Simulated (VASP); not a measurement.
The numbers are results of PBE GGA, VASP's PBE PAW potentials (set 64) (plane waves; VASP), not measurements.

A VASP calculation is set up with these files.

### INCAR
```
ISPIN = 2   # spin-polarised
NELM = 100   # most electronic steps
NSW = 70
LWAVE = .TRUE.
GGA = PE   # PBE
LASPH = .TRUE.
ALGO = Fast
LORBIT = 10
NELMIN = 4
ISYM = 0
ENCUT = 400
EDIFFG = -0.03   # ionic stop
SYSTEM = CSi62
SIGMA = 0.05   # width (eV)
PREC = Normal
NUPDOWN = 3
IBRION = 2   # conjugate gradients
ISIF = 2   # forces and stress, cell fixed
LCHARG = .FALSE.
ISMEAR = 0
LREAL = Auto   # projection in real space or not
MAGMOM = 63*0.0476
EDIFF = 1E-5
NELECT = 251.0
```

File POSCAR:
```
CSi62
1
   10.9370747000     0.0000000000     0.0000000000
    0.0000000000    10.9370747000     0.0000000000
   -0.0000000000    -0.0000000000    10.9370747000
Si C
62 1
Direct
  0.5000000000   0.0000000000   0.0000000000
  0.6250000000   0.1250000000   0.1250000000
  0.7500000000   0.2500000000   0.0000000000
  0.8750000000   0.3750000000   0.1250000000
  0.7500000000   0.0000000000   0.2500000000
  0.8750000000   0.1250000000   0.3750000000
  0.0000000000   0.0000000000   0.0000000000
  0.1250000000   0.1250000000   0.1250000000
  0.2500000000   0.2500000000   0.0000000000
  0.3750000000   0.3750000000   0.1250000000
  0.5000000000   0.5000000000   0.0000000000
  0.6250000000   0.6250000000   0.1250000000
  0.7500000000   0.7500000000   0.0000000000
  0.8750000000   0.8750000000   0.1250000000
  0.2500000000   0.0000000000   0.2500000000
  0.3750000000   0.1250000000   0.3750000000
  0.4990640000   0.2524940000   0.2524370000
  0.7480100000   0.4971420000   0.2497350000
  0.8750000000   0.6250000000   0.3750000000
  0.5000000000   0.0000000000   0.5000000000
  0.6250000000   0.1250000000   0.6250000000
  0.7470620000   0.2510900000   0.4997800000
  0.8750000000   0.3750000000   0.6250000000
  0.7500000000   0.0000000000   0.7500000000
  0.8750000000   0.1250000000   0.8750000000
  0.0000000000   0.5000000000   0.0000000000
  0.1250000000   0.6250000000   0.1250000000
  0.2500000000   0.7500000000   0.0000000000
  0.3750000000   0.8750000000   0.1250000000
  0.0000000000   0.2500000000   0.2500000000
  0.1250000000   0.3750000000   0.3750000000
  0.2500000000   0.5000000000   0.2500000000
  0.3750000000   0.6250000000   0.3750000000
  0.5000000000   0.7500000000   0.2500000000
  0.6250000000   0.8750000000   0.3750000000
  0.0000000000   0.0000000000   0.5000000000
  0.1250000000   0.1250000000   0.6250000000
  0.2500000000   0.2500000000   0.5000000000
  0.3750000000   0.3750000000   0.6250000000
  0.6250000000   0.6250000000   0.6250000000
  0.7500000000   0.7500000000   0.5000000000
  0.8750000000   0.8750000000   0.6250000000
  0.2500000000   0.0000000000   0.7500000000
  0.3750000000   0.1250000000   0.8750000000
  0.5000000000   0.2500000000   0.7500000000
  0.6250000000   0.3750000000   0.8750000000
  0.7500000000   0.5000000000   0.7500000000
  0.8750000000   0.6250000000   0.8750000000
  0.0000000000   0.7500000000   0.2500000000
  0.1250000000   0.8750000000   0.3750000000
  0.0000000000   0.5000000000   0.5000000000
  0.1250000000   0.6250000000   0.6250000000
  0.2500000000   0.7500000000   0.5000000000
  0.3750000000   0.8750000000   0.6250000000
  0.0000000000   0.2500000000   0.7500000000
  0.1250000000   0.3750000000   0.8750000000
  0.2500000000   0.5000000000   0.7500000000
  0.3750000000   0.6250000000   0.8750000000
  0.5000000000   0.7500000000   0.7500000000
  0.6250000000   0.8750000000   0.8750000000
  0.0000000000   0.7500000000   0.7500000000
  0.1250000000   0.8750000000   0.8750000000
  0.5029170000   0.4955220000   0.5004610000
```

File KPOINTS:
```
Automatic mesh
0
Gamma
 1 1 1
```

POTCAR, in this order: Si C (PBE.64 set). Program: vasp_gam.

At this cut-off the stress carries a Pulay error, which pulls relaxed volumes low. The cell is charged, with a uniform compensating background. NUPDOWN holds the moment at 3 μB, a high-spin state that need not be the ground state. The supercell is sampled at Γ alone, which is coarse: total energies, pressure and levels can be off, energies of defects by several tenths of an eV.

### Question
Estimate the energy per atom (σ→0).

### Answer

energy per atom (σ→0): -5.402 eV/atom

OSZICAR:
```
...
RMM:   4    -0.340326099961E+03   -0.38413E-06   -0.54481E-06   357   0.572E-03
  21 F= -.34032610E+03 E0= -.34031065E+03  d E =-.105089E-02  mag=     3.0000
       N       E                     dE             d eps       ncg     rms          rms(c)
DAV:   1    -0.340326498707E+03   -0.39913E-03   -0.41120E-02   648   0.386E-01    0.727E-02
RMM:   2    -0.340326661898E+03   -0.16319E-03   -0.17976E-03   632   0.949E-02    0.331E-02
RMM:   3    -0.340326684110E+03   -0.22212E-04   -0.33931E-04   642   0.439E-02    0.193E-02
RMM:   4    -0.340326688930E+03   -0.48194E-05   -0.73598E-05   581   0.206E-02
  22 F= -.34032669E+03 E0= -.34031141E+03  d E =-.588969E-03  mag=     3.0000
```

The cell is a supercell with a defect, built from Si (diamond): C_Si-vac_Si, charge +1.
